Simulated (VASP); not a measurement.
Level of theory: r2SCAN meta-GGA, VASP's PBE PAW potentials (set 64) (plane waves; VASP).

VASP input:

File KPOINTS:
```
Regular mesh
0
gamma
10 10 10
```

File POSCAR:
```
Fe3Si
1
    0.0000000000     2.8138805133     2.8138805133
    2.8138805133     0.0000000000     2.8138805133
    2.8138805133     2.8138805133     0.0000000000
Fe Si
3 1
Direct
  0.7500000000   0.7500000000   0.7500000000
  0.2500000000   0.2500000000   0.2500000000
  0.5000000000   0.5000000000   0.5000000000
  0.0000000000   0.0000000000   0.0000000000
```

INCAR:
```
LMAXMIX = 4   # l cut-off of mixed one-centre charges
EDIFF = 1E-6   # SCF stop (eV)
LCHARG = .FALSE.
SYSTEM = Fe3Si
PREC = Accurate
ISPIN = 2   # spin-polarised
ALGO = Normal   # blocked Davidson
ISIF = 2
METAGGA = R2SCAN
LREAL = .FALSE.   # projection in real space or not
LORBIT = 11   # lm-projected
NELM = 100   # most electronic steps
ISMEAR = 0   # Gaussian
ENCUT = 400   # plane-wave cut-off (eV)
LASPH = .TRUE.
LMIXTAU = .TRUE.
SIGMA = 0.05   # width (eV)
LWAVE = .FALSE.
```

POTCAR, in this order: Fe Si (PBE.64 set). Program: vasp_std. The INCAR's line for the spin-polarised start is left out here.

The resulting files:

### OUTCAR
```
 ion  position               nearest neighbor table
   1  0.750  0.750  0.750-   3 2.44   4 2.44   3 2.44   3 2.44   3 2.44   4 2.44   4 2.44   4 2.44
                             2 2.81   2 2.81   2 2.81   2 2.81   2 2.81   2 2.81
   2  0.250  0.250  0.250-   3 2.44   4 2.44   4 2.44   4 2.44   4 2.44   3 2.44   3 2.44   3 2.44
                             1 2.81   1 2.81   1 2.81   1 2.81   1 2.81   1 2.81
   3  0.500  0.500  0.500-   1 2.44   2 2.44   2 2.44   2 2.44   2 2.44   1 2.44   1 2.44   1 2.44
                             4 2.81   4 2.81   4 2.81   4 2.81   4 2.81   4 2.81
   4  0.000  0.000  0.000-   1 2.44   2 2.44   1 2.44   1 2.44   1 2.44   2 2.44   2 2.44   2 2.44
                             3 2.81   3 2.81   3 2.81   3 2.81   3 2.81   3 2.81
  LATTYP: Found a face centered cubic cell.
 ALAT       =     5.6277610266
 Subroutine PRICEL returns:
 Original cell was already a primitive cell.
 Subroutine GETGRP returns: Found 48 space group operations
The static configuration has the point symmetry O_h .
The dynamic configuration has the point symmetry O_h .
The overall configuration has the point symmetry O_h .
 Subroutine INISYM returns: Found 48 space group operations
 Subroutine IBZKPT returns following result:
 Found     47 irreducible k-points:

 Following reciprocal coordinates:
            Coordinates               Weight
  0.000000  0.000000  0.000000      1.000000
  0.100000  0.000000  0.000000      8.000000
  0.200000  0.000000  0.000000      8.000000
  0.300000  0.000000  0.000000      8.000000
  0.400000  0.000000  0.000000      8.000000
  0.500000  0.000000  0.000000      4.000000
  0.100000  0.100000  0.000000      6.000000
  0.200000  0.100000  0.000000     24.000000
  0.300000  0.100000  0.000000     24.000000
  0.400000  0.100000  0.000000     24.000000
  0.500000  0.100000  0.000000     24.000000
 -0.400000  0.100000  0.000000     24.000000
 -0.300000  0.100000  0.000000     24.000000
 -0.200000  0.100000  0.000000     24.000000
 -0.100000  0.100000  0.000000     12.000000
  0.200000  0.200000  0.000000      6.000000
  0.300000  0.200000  0.000000     24.000000
  0.400000  0.200000  0.000000     24.000000
  0.500000  0.200000  0.000000     24.000000
 -0.400000  0.200000  0.000000     24.000000
 -0.300000  0.200000  0.000000     24.000000
 -0.200000  0.200000  0.000000     12.000000
  0.300000  0.300000  0.000000      6.000000
  0.400000  0.300000  0.000000     24.000000
  0.500000  0.300000  0.000000     24.000000
 -0.400000  0.300000  0.000000     24.000000
 -0.300000  0.300000  0.000000     12.000000
  0.400000  0.400000  0.000000      6.000000
  0.500000  0.400000  0.000000     24.000000
 -0.400000  0.400000  0.000000     12.000000
  0.500000  0.500000  0.000000      3.000000
  0.300000  0.200000  0.100000     24.000000
  0.400000  0.200000  0.100000     48.000000
  0.500000  0.200000  0.100000     48.000000
 -0.400000  0.200000  0.100000     24.000000
  0.400000  0.300000  0.100000     24.000000
  0.500000  0.300000  0.100000     48.000000
 -0.400000  0.300000  0.100000     48.000000
 -0.300000  0.300000  0.100000     48.000000
 -0.200000  0.300000  0.100000     24.000000
   k-points           NKPTS =     47   k-points in BZ     NKDIM =     47   number of bands    NBANDS=     22
   number of dos      NEDOS =    301   number of ions     NIONS =      4
   total plane-waves  NPLWV =  21952
   dimension x,y,z NGX =    28 NGY =   28 NGZ =   28
   dimension x,y,z NGXF=    56 NGYF=   56 NGZF=   56
   ions per type =               3   1
   PREC   = accura    normal or accurate (medium, high low for compatibility)
   ISTART =      0    job   : 0-new  1-cont  2-samecut
   ICHARG =      2    charge: 1-file 2-atom 10-const
   ISPIN  =      2    spin polarized calculation?
   LNONCOLLINEAR =      F non collinear calculations
   LSORBIT =      F    spin-orbit coupling
...
```

OSZICAR:
```
       N       E                     dE             d eps       ncg     rms          rms(c)
DAV:   1     0.145950934666E+03    0.14595E+03   -0.10443E+04  4144   0.128E+03
DAV:   2    -0.495924887508E+02   -0.19554E+03   -0.18370E+03  4136   0.306E+02
DAV:   3    -0.585585276942E+02   -0.89660E+01   -0.84354E+01  4834   0.880E+01
DAV:   4    -0.587754738997E+02   -0.21695E+00   -0.21610E+00  5214   0.123E+01
DAV:   5    -0.587816210696E+02   -0.61472E-02   -0.61440E-02  5184   0.181E+00    0.241E+01
DAV:   6    -0.541286422077E+02    0.46530E+01   -0.54394E+01  4972   0.117E+02    0.172E+01
DAV:   7    -0.526468773027E+02    0.14818E+01   -0.80909E+00  4946   0.525E+01    0.913E+00
DAV:   8    -0.527888220807E+02   -0.14194E+00   -0.92939E-01  5902   0.193E+01    0.593E+00
DAV:   9    -0.527512718631E+02    0.37550E-01   -0.53218E-01  5832   0.211E+01    0.380E+00
DAV:  10    -0.526926499820E+02    0.58622E-01   -0.13129E-01  5642   0.931E+00    0.913E-01
DAV:  11    -0.526947873684E+02   -0.21374E-02   -0.24276E-02  5226   0.229E+00    0.354E-01
DAV:  12    -0.526950796666E+02   -0.29230E-03   -0.14428E-03  4820   0.418E-01    0.232E-01
DAV:  13    -0.526951083078E+02   -0.28641E-04   -0.31839E-04  6106   0.418E-01    0.866E-02
DAV:  14    -0.526951503494E+02   -0.42042E-04   -0.81473E-05  6152   0.104E-01    0.365E-02
DAV:  15    -0.526951427736E+02    0.75757E-05   -0.24374E-05  5462   0.106E-01    0.108E-02
DAV:  16    -0.526951433912E+02   -0.61757E-06   -0.38955E-06  3872   0.359E-02
   1 F= -.52695143E+02 E0= -.52693930E+02  d E =-.242743E-02  mag=     6.6012
```

OUTCAR:
```
------------------------ aborting loop because EDIFF is reached ----------------------------------------
  FORCE on cell =-STRESS in cart. coord.  units (eV):
  Direction    XX          YY          ZZ          XY          YZ          ZX
  --------------------------------------------------------------------------------------
  Total       -0.2277928     -0.2277928     -0.2277928      0.0000000     -0.0000000      0.0000000
  in kB       -8.1903724     -8.1903724     -8.1903724      0.0000000     -0.0000000      0.0000000
  external PRESSURE =      -8.1903724 kB  Pullay stress =       0.0000000 kB
  volume of cell :       44.56
      direct lattice vectors                 reciprocal lattice vectors
     0.000000000  2.813880513  2.813880513    -0.177690559  0.177690559  0.177690559
     2.813880513  0.000000000  2.813880513     0.177690559 -0.177690559  0.177690559
     2.813880513  2.813880513  0.000000000     0.177690559  0.177690559 -0.177690559
 POSITION                                       TOTAL-FORCE (eV/Angst)
 -----------------------------------------------------------------------------------
      4.22082      4.22082      4.22082         0.000000      0.000000      0.000000
      1.40694      1.40694      1.40694        -0.000000     -0.000000     -0.000000
      2.81388      2.81388      2.81388        -0.000000      0.000000      0.000000
      0.00000      0.00000      0.00000        -0.000000      0.000000      0.000000
 -----------------------------------------------------------------------------------
    total drift:                                0.000000      0.000000      0.000000
  FREE ENERGIE OF THE ION-ELECTRON SYSTEM (eV)
  ---------------------------------------------------
  free  energy   TOTEN  =       -52.6951433912 eV

  energy  without entropy=      -52.6927159572  energy(sigma->0) =      -52.69392967

 total charge

# of ion       s       p       d       tot
------------------------------------------
    1        0.454   0.607   6.380   7.441
    2        0.454   0.607   6.380   7.441
    3        0.477   0.584   6.263   7.324
    4        0.699   0.910   0.000   1.609
--------------------------------------------------
tot          2.085   2.708  19.023  23.815

 magnetization (x)

# of ion       s       p       d       tot
------------------------------------------
    1        0.004  -0.043   2.164   2.124
    2        0.004  -0.043   2.164   2.124
    3       -0.009  -0.050   2.671   2.612
    4        0.000  -0.066   0.000  -0.066
--------------------------------------------------
tot         -0.001  -0.202   6.998   6.796
```
(Selected blocks of OUTCAR.)

The run has a spin-polarised start.

The structure comes from a computed database's Fe3Si entry (Fm-3m); how it stands against other phases isn't given here. The cell was not relaxed at this level.
